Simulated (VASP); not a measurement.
Output of a VASP run:

File OSZICAR:
```
       N       E                     dE             d eps       ncg     rms          rms(c)
DAV:   1     0.617978163143E+02    0.61798E+02   -0.66512E+03   480   0.989E+02
DAV:   2    -0.741511559147E+01   -0.69213E+02   -0.63666E+02   632   0.195E+02
DAV:   3    -0.107930070009E+02   -0.33779E+01   -0.33581E+01   648   0.416E+01
DAV:   4    -0.109381168358E+02   -0.14511E+00   -0.14497E+00   716   0.782E+00
DAV:   5    -0.109396175913E+02   -0.15008E-02   -0.15007E-02   632   0.915E-01    0.177E+01
DAV:   6    -0.105963119443E+02    0.34331E+00   -0.76002E-01   564   0.467E+00    0.118E+01
DAV:   7    -0.105899624512E+02    0.63495E-02   -0.29107E-01   708   0.346E+00    0.312E+00
DAV:   8    -0.105860262450E+02    0.39362E-02   -0.45400E-02   588   0.122E+00    0.519E-01
DAV:   9    -0.105860517958E+02   -0.25551E-04   -0.16938E-03   608   0.298E-01    0.204E-01
DAV:  10    -0.105862756004E+02   -0.22380E-03   -0.18800E-04   580   0.109E-01    0.257E-02
DAV:  11    -0.105862842071E+02   -0.86067E-05   -0.24108E-05   720   0.325E-02    0.123E-02
DAV:  12    -0.105862863385E+02   -0.21314E-05   -0.35771E-06   600   0.161E-02    0.125E-02
DAV:  13    -0.105862863225E+02    0.15975E-07   -0.17023E-07   388   0.356E-03
   1 F= -.10586286E+02 E0= -.10586286E+02  d E =-.105863E+02
```

OUTCAR:
```
------------------------ aborting loop because EDIFF is reached ----------------------------------------
  FORCE on cell =-STRESS in cart. coord.  units (eV):
  Direction    XX          YY          ZZ          XY          YZ          ZX
  --------------------------------------------------------------------------------------
  Total       -0.0013981     -0.0013981     -0.0013981      0.0000000      0.0000000      0.0000000
  in kB       -0.0419565     -0.0419565     -0.0419565      0.0000000      0.0000000      0.0000000
  external PRESSURE =      -0.0419565 kB  Pullay stress =       0.0000000 kB
  volume of cell :       53.39
      direct lattice vectors                 reciprocal lattice vectors
     0.000000000  2.988635537  2.988635537    -0.167300427  0.167300427  0.167300427
     2.988635537  0.000000000  2.988635537     0.167300427 -0.167300427  0.167300427
     2.988635537  2.988635537  0.000000000     0.167300427  0.167300427 -0.167300427
 POSITION                                       TOTAL-FORCE (eV/Angst)
 -----------------------------------------------------------------------------------
      0.00000      0.00000      0.00000         0.000000     -0.000000     -0.000000
      2.98864      2.98864      2.98864        -0.000000      0.000000      0.000000
 -----------------------------------------------------------------------------------
    total drift:                                0.000000      0.000000      0.000000
  FREE ENERGIE OF THE ION-ELECTRON SYSTEM (eV)
  ---------------------------------------------------
  free  energy   TOTEN  =       -10.5862863225 eV

  energy  without entropy=      -10.5862863225  energy(sigma->0) =      -10.58628632

 reached required accuracy - stopping structural energy minimisation
```
(Selected blocks of OUTCAR.)

File POSCAR:
```
SrS
1
    0.0000000000     2.9886355367     2.9886355367
    2.9886355367     0.0000000000     2.9886355367
    2.9886355367     2.9886355367     0.0000000000
Sr S
1 1
Direct
  0.0000000000   0.0000000000   0.0000000000
  0.5000000000   0.5000000000   0.5000000000
```

Task: Write an INCAR and KPOINTS that could have produced this output.

Result: Several could match; the one computed here: the input of the run itself, PBEsol GGA, plane waves, VASP's PBE PAW potentials (set 64).

### INCAR
```
SYSTEM = SrS
PREC = Accurate
ENCUT = 400
EDIFF = 1E-6
NELM = 100
ALGO = Normal
LREAL = .FALSE.
LASPH = .TRUE.
ISMEAR = 0
SIGMA = 0.05
GGA = PS
LMAXMIX = 4
LWAVE = .FALSE.
LCHARG = .FALSE.
IBRION = 2
ISIF = 3
NSW = 60
EDIFFG = -0.01
```

File KPOINTS:
```
Automatic mesh
0
Gamma
7 7 7
0 0 0
```

POTCAR, in this order: Sr_sv S (PBE.64 set). Program: vasp_std.

The structure was generated: SrS was put into the rock salt type (Fm-3m), which need not be its known phase. It was relaxed first, which changed the volume by -22 %. The start is the result of an earlier pass.
